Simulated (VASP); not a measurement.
VASP runs on Ni (fcc) share one base input (PBE GGA, plane waves, VASP's PBE PAW potentials (set 64)) and change the settings named in each case.

File POSCAR:
```
Ni
1.0
  0.0000000000   1.7554010000   1.7979990000
  1.7951370000   0.0000000000   1.7979990000
  1.7951370000   1.7554010000   0.0000000000
Ni
1
Cartesian
  0.0000000000   0.0000000000   0.0000000000
```

### INCAR
```
ALGO  =  Normal
EDIFF  =  1E-6
ENCUT  =  400
GGA  =  PE
ISIF  =  2
ISMEAR  =  1
ISPIN  =  2
LASPH  =  .TRUE.
LCHARG  =  .FALSE.
LMAXMIX  =  4
LORBIT  =  10
LREAL  =  .FALSE.
LWAVE  =  .FALSE.
MAGMOM  =  0.8
NELM  =  100
PREC  =  Accurate
SIGMA  =  0.1
SYSTEM  =  Ni
```

**KPOINTS**
```
Automatic mesh
0
Gamma
16 16 16
0 0 0
```

POTCAR, in this order: Ni (PBE.64 set). Program: vasp_std.

| change | E(σ→0) (eV/atom) | pressure (GPa) | moment (μB) | −TS (eV) |
|---|---|---|---|---|
| base run | -5.4594 | -8.02 | 0.60 | 0.0005 |
| ISPIN = 1, the spin start removed | -5.3948 | -8.69 | - | -0.0029 |
| MAGMOM = 0 | -5.3948 | -8.70 | 0.00 | -0.0029 |
| MAGMOM = 0.16 | -5.4594 | -7.97 | 0.60 | 0.0005 |
| MAGMOM = 2.8 | -5.4594 | -7.99 | 0.60 | 0.0005 |
| NUPDOWN = 0 | -5.3948 | -8.93 | 0.00 | -0.0029 |
| NUPDOWN = 1 | ? | ? | 1.00 | ? |
| NUPDOWN = 2 | ? | ? | 2.00 | ? |

ISPIN = 1, MAGMOM = 0 and NUPDOWN = 0 give the same non-magnetic state, so the differences between their pressures are numerical scatter.

Problem. Fill in the missing entries.

Solution. 
- NUPDOWN = 1, E(σ→0) (eV/atom): -5.3721
- NUPDOWN = 1, pressure (GPa): -4.65
- NUPDOWN = 1, −TS (eV): -0.0005
- NUPDOWN = 2, E(σ→0) (eV/atom): -3.7772
- NUPDOWN = 2, pressure (GPa): 16.82
- NUPDOWN = 2, −TS (eV): 0.0004

Left out are runs that ran out of time, are held back, or changed the cell or the kind of run, fixed moments of cells without a moment, rows past the twelfth, gaps on odd meshes, pressures of charged cells and columns that move by less than the noise.

The compound is Ni in the fcc structure. The cell was not relaxed at this level, it is distorted from the ideal structure.
